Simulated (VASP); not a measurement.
Calculation: LDA (Ceperley-Alder, Perdew-Zunger), VASP's LDA PAW potentials (set 64) (plane waves; VASP).

VASP input:

File POSCAR:
```
ZrN
4.6633240
  0.0000000000   0.5000000000   0.5000000000
  0.5000000000   0.0000000000   0.5000000000
  0.5000000000   0.5000000000   0.0000000000
Zr N
1 1
Cart
  0.5000000000   0.5000000000   0.5000000000
  0.0000000000   0.0000000000   0.0000000000
```

INCAR:
```
! general
SYSTEM =ZrN
PREC   =Accurate
ENCUT  =560
LREAL  =.FALSE.
LASPH  =.TRUE.

! electronic loop
EDIFF  =1E-09
NELM   =100
ALGO   =Normal
LMAXMIX=4

! smearing
ISMEAR =0
SIGMA  =0.05

! ions
ISIF   =2

! output
LWAVE  =.FALSE.
LCHARG =.FALSE.
```

KPOINTS:
```
Automatic mesh
0
G
 11 11 11
0.5 0.5 0.5
```

POTCAR, in this order: Zr_sv N (LDA.64 set). Program: vasp_std.

The resulting files:

OSZICAR:
```
       N       E                     dE             d eps       ncg     rms          rms(c)
DAV:   1     0.120022780711E+03    0.12002E+03   -0.95838E+03  3504   0.147E+03
DAV:   2    -0.175512563091E+02   -0.13757E+03   -0.13090E+03  4128   0.365E+02
DAV:   3    -0.255749372926E+02   -0.80237E+01   -0.78936E+01  6252   0.793E+01
DAV:   4    -0.257258725878E+02   -0.15094E+00   -0.15088E+00  4140   0.822E+00
DAV:   5    -0.257279165178E+02   -0.20439E-02   -0.20434E-02  5092   0.860E-01    0.202E+01
DAV:   6    -0.224750980832E+02    0.32528E+01   -0.18591E+01  4196   0.328E+01    0.875E+00
DAV:   7    -0.223155780144E+02    0.15952E+00   -0.13377E+00  4492   0.899E+00    0.577E+00
DAV:   8    -0.222802894741E+02    0.35289E-01   -0.25038E-01  4056   0.426E+00    0.839E-01
DAV:   9    -0.222751074279E+02    0.51820E-02   -0.57989E-02  4504   0.159E+00    0.421E-01
DAV:  10    -0.222744070844E+02    0.70034E-03   -0.54328E-03  3992   0.762E-01    0.188E-01
DAV:  11    -0.222743780152E+02    0.29069E-04   -0.30050E-04  4052   0.199E-01    0.311E-02
DAV:  12    -0.222743751762E+02    0.28390E-05   -0.12572E-05  4936   0.317E-02    0.591E-03
DAV:  13    -0.222743750670E+02    0.10925E-06   -0.52491E-07  4044   0.786E-03    0.112E-03
DAV:  14    -0.222743750666E+02    0.39540E-09   -0.42925E-08  4532   0.156E-03    0.261E-04
DAV:  15    -0.222743750670E+02   -0.44815E-09   -0.15932E-09  3280   0.426E-04
   1 F= -.22274375E+02 E0= -.22274070E+02  d E =-.609384E-03
```

**OUTCAR**
```
------------------------ aborting loop because EDIFF is reached ----------------------------------------
  FORCE on cell =-STRESS in cart. coord.  units (eV):
  Direction    XX          YY          ZZ          XY          YZ          ZX
  --------------------------------------------------------------------------------------
  Total       -3.2572122     -3.2572122     -3.2572122      0.0000000     -0.0000000     -0.0000000
  in kB     -205.8400414   -205.8400414   -205.8400414      0.0000000     -0.0000000     -0.0000000
  external PRESSURE =    -205.8400414 kB  Pullay stress =       0.0000000 kB
  volume of cell :       25.35
      direct lattice vectors                 reciprocal lattice vectors
     0.000000000  2.331662000  2.331662000    -0.214439314  0.214439314  0.214439314
     2.331662000  0.000000000  2.331662000     0.214439314 -0.214439314  0.214439314
     2.331662000  2.331662000  0.000000000     0.214439314  0.214439314 -0.214439314
  FREE ENERGIE OF THE ION-ELECTRON SYSTEM (eV)
  ---------------------------------------------------
  free  energy   TOTEN  =       -22.2743750670 eV

  energy  without entropy=      -22.2737656830  energy(sigma->0) =      -22.27407037
```
(Selected blocks of OUTCAR.)

**OUTCAR**
```
 val. band max:       11.0604456719   @ k =   0.1364   0.1364   0.1364

 cond. band min:      11.1057920226   @ k =   0.3182   0.3182   0.2273


 Fermi energy:        11.0932212457

 k-point     1 :       0.0455    0.0455    0.0455
  band No.  band energies     occupation
      1     -38.3202      2.00000
      2     -16.1578      2.00000
      3     -16.1375      2.00000
      4     -16.1375      2.00000
      5      -4.6902      2.00000
      6       8.3310      2.00000
      7       8.3950      2.00000
      8       8.3950      2.00000
      9      10.7314      2.00000
     10      10.7314      2.00000
     11      10.7376      2.00000
     12      12.6717      0.00000

 k-point     2 :       0.1364    0.0455    0.0455
  band No.  band energies     occupation
      1     -38.3083      2.00000
      2     -16.2613      2.00000
      3     -16.1609      2.00000
      4     -16.1390      2.00000
      5      -4.4943      2.00000
      6       7.5002      2.00000
      7       7.7827      2.00000
      8       8.0787      2.00000
      9      10.8764      2.00000
     10      10.8984      2.00000
     11      11.2712      0.00000
     12      12.9802      0.00000

 k-point     3 :       0.2273    0.0455    0.0455
  band No.  band energies     occupation
      1     -38.2822      2.00000
      2     -16.4927      2.00000
      3     -16.1874      2.00000
      4     -16.1539      2.00000
      5      -4.0622      2.00000
      6       6.2926      2.00000
      7       6.9703      2.00000
      8       7.2928      2.00000
      9      11.2551      0.00000
     10      11.4147      0.00000
     11      11.9845      0.00000
     12      14.0874      0.00000

 k-point     4 :       0.3182    0.0455    0.0455
  band No.  band energies     occupation
      1     -38.2499      2.00000
      2     -16.7637      2.00000
      3     -16.2128      2.00000
      4     -16.1772      2.00000
      5      -3.5169      2.00000
      6       5.1246      2.00000
...
```

The structure comes from a computed database's ZrN entry; how it stands against other phases isn't given here. The cell was not relaxed at this level. The run is one of a series of settings (EDIFF = 1E-09, ENCUT = 560, KPOINTS 11×11×11 Γ-centred mesh shifted by (0.5, 0.5, 0.5) against the base run), some of them coarse on purpose. The electron count is odd and the run is not spin-polarised, which forces a metal.
